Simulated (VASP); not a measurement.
OSZICAR of a VASP run on MgS (rock-salt structure, atoms displaced slightly from their ideal sites):

OSZICAR:
```
       N       E                     dE             d eps       ncg     rms          rms(c)
DAV:   1     0.128055649156E+02    0.12806E+02   -0.28595E+03  2984   0.512E+02
DAV:   2    -0.890529289838E+01   -0.21711E+02   -0.20533E+02  3888   0.903E+01
DAV:   3    -0.939926313591E+01   -0.49397E+00   -0.49397E+00  3336   0.179E+01
DAV:   4    -0.940101663827E+01   -0.17535E-02   -0.17535E-02  4376   0.113E+00
DAV:   5    -0.940101758548E+01   -0.94722E-06   -0.94717E-06  3448   0.226E-02    0.445E+00
DAV:   6    -0.909184094229E+01    0.30918E+00   -0.75228E-01  2848   0.433E+00    0.340E+00
DAV:   7    -0.905071093911E+01    0.41130E-01   -0.20215E-01  3352   0.235E+00    0.204E+00
DAV:   8    -0.904858002033E+01    0.21309E-02   -0.76912E-03  3232   0.692E-01    0.638E-01
DAV:   9    -0.904850627623E+01    0.73744E-04   -0.25419E-04  3192   0.127E-01    0.225E-01
DAV:  10    -0.904851064418E+01   -0.43679E-05   -0.40319E-05  3744   0.392E-02    0.427E-02
DAV:  11    -0.904851177380E+01   -0.11296E-05   -0.61746E-07  2936   0.647E-03    0.122E-02
DAV:  12    -0.904851164427E+01    0.12954E-06   -0.77132E-08  1504   0.177E-03
   1 F= -.90485116E+01 E0= -.90485116E+01  d E =-.164327E-13
```

### Question
Which electronic solver shows in the log?

### Answer
It is blocked Davidson (ALGO = Normal, or the opening steps of other solvers). The INCAR had ALGO = Normal.

### Question
Can the final energy be trusted as converged?

### Answer
Self-consistency was reached, which says nothing about convergence with the plane-wave cutoff (300 eV here) or the k-mesh. It stopped with EDIFF = 1E-6, NELM = 100 (PBEsol GGA, plane waves, VASP's PBE PAW potentials (set 64)).

The structure is a typed MgS crystal. The cell was not relaxed at this level, atoms are displaced from their ideal sites, and the lattice was scaled by 0.98 before the run, which makes the volume 5.9 % smaller than that of the unscaled cell. The cell stayed fixed during the run.
